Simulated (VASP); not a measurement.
Computed with PBEsol GGA, VASP's PBE PAW potentials (set 64) (plane waves; VASP).

A VASP calculation is set up with these files.

### POSCAR
```
TlCl
1
    3.7672754200     0.0000000000    -0.0000000000
   -0.0000000000     3.7672754200     0.0000000000
    0.0000000000     0.0000000000     3.7672754200
Tl Cl
1 1
Direct
  0.0000000000   0.0000000000   0.0000000000
  0.5000000000   0.5000000000   0.5000000000
```

**INCAR**
```
! general
SYSTEM   =  TlCl
PREC     =  Accurate
ENCUT    =  520
LREAL    =  .FALSE.
LASPH    =  .TRUE.

! electronic loop
EDIFF    =  1E-6
NELM     =  100
ALGO     =  Normal
LMAXMIX  =  4

! smearing
ISMEAR   =  0
SIGMA    =  0.05

! functional
GGA      =  PS

! ions
IBRION   =  2
NSW      =  60
ISIF     =  3
EDIFFG   =  -0.01

! output
LWAVE    =  .FALSE.
LCHARG   =  .FALSE.
```

**KPOINTS**
```
Automatic mesh
0
G
6 6 6
```

POTCAR, in this order: Tl_d Cl (PBE.64 set). Program: vasp_std.

The run wrote:

**OUTCAR**
```
 ion  position               nearest neighbor table
   1  0.000  0.000  0.000-   2 3.26   2 3.26   2 3.26   2 3.26   2 3.26   2 3.26   2 3.26   2 3.26
  LATTYP: Found a simple cubic cell.
 ALAT       =     3.7672754200
 Subroutine PRICEL returns:
 Original cell was already a primitive cell.
 Subroutine GETGRP returns: Found 48 space group operations
The static configuration has the point symmetry O_h .
The dynamic configuration has the point symmetry O_h .
 Subroutine INISYM returns: Found 48 space group operations
 Subroutine IBZKPT returns following result:
 Found     20 irreducible k-points:

 Following reciprocal coordinates:
            Coordinates               Weight
  0.000000  0.000000  0.000000      1.000000
  0.166667  0.000000  0.000000      6.000000
  0.333333  0.000000  0.000000      6.000000
  0.500000  0.000000  0.000000      3.000000
  0.166667  0.166667  0.000000     12.000000
  0.333333  0.166667  0.000000     24.000000
  0.500000  0.166667  0.000000     12.000000
  0.333333  0.333333  0.000000     12.000000
  0.500000  0.333333  0.000000     12.000000
  0.500000  0.500000  0.000000      3.000000
...
```

### OSZICAR
```
       N       E                     dE             d eps       ncg     rms          rms(c)
DAV:   1     0.991587081658E+02    0.99159E+02   -0.10220E+04   576   0.127E+03
DAV:   2    -0.289898879717E+01   -0.10206E+03   -0.97784E+02   698   0.254E+02
DAV:   3    -0.674333417783E+01   -0.38443E+01   -0.38380E+01   620   0.459E+01
DAV:   4    -0.677110679741E+01   -0.27773E-01   -0.27771E-01   674   0.454E+00
DAV:   5    -0.677150871575E+01   -0.40192E-03   -0.40192E-03   638   0.521E-01    0.356E+00
DAV:   6    -0.649124003520E+01    0.28027E+00   -0.58000E-01   650   0.481E+00    0.220E+00
DAV:   7    -0.647097218063E+01    0.20268E-01   -0.99339E-02   578   0.182E+00    0.124E+00
DAV:   8    -0.646884322412E+01    0.21290E-02   -0.14275E-02   620   0.982E-01    0.187E-01
DAV:   9    -0.646865923131E+01    0.18399E-03   -0.11241E-03   634   0.216E-01    0.770E-02
DAV:  10    -0.646874294128E+01   -0.83710E-04   -0.18868E-04   596   0.904E-02    0.228E-02
DAV:  11    -0.646874025397E+01    0.26873E-05   -0.87002E-06   620   0.233E-02    0.111E-02
DAV:  12    -0.646874021128E+01    0.42690E-07   -0.19891E-06   530   0.113E-02
   1 F= -.64687402E+01 E0= -.64687402E+01  d E =-.646874E+01
```

File OUTCAR:
```
------------------------ aborting loop because EDIFF is reached ----------------------------------------
  FORCE on cell =-STRESS in cart. coord.  units (eV):
  Direction    XX          YY          ZZ          XY          YZ          ZX
  --------------------------------------------------------------------------------------
  Total       -0.0025966     -0.0025966     -0.0025966     -0.0000000     -0.0000000     -0.0000000
  in kB       -0.0778109     -0.0778109     -0.0778109     -0.0000000     -0.0000000     -0.0000000
  external PRESSURE =      -0.0778109 kB  Pullay stress =       0.0000000 kB
  volume of cell :       53.47
      direct lattice vectors                 reciprocal lattice vectors
     3.767275420  0.000000000  0.000000000     0.265443826  0.000000000  0.000000000
     0.000000000  3.767275420  0.000000000     0.000000000  0.265443826  0.000000000
     0.000000000  0.000000000  3.767275420     0.000000000  0.000000000  0.265443826
  FREE ENERGIE OF THE ION-ELECTRON SYSTEM (eV)
  ---------------------------------------------------
  free  energy   TOTEN  =        -6.4687402113 eV

  energy  without entropy=       -6.4687402113  energy(sigma->0) =       -6.46874021

 reached required accuracy - stopping structural energy minimisation
```
(Selected blocks of OUTCAR.)

The compound is TlCl in the CsCl type structure. It was relaxed first, which changed the volume by -6 %. The start is the result of an earlier pass.
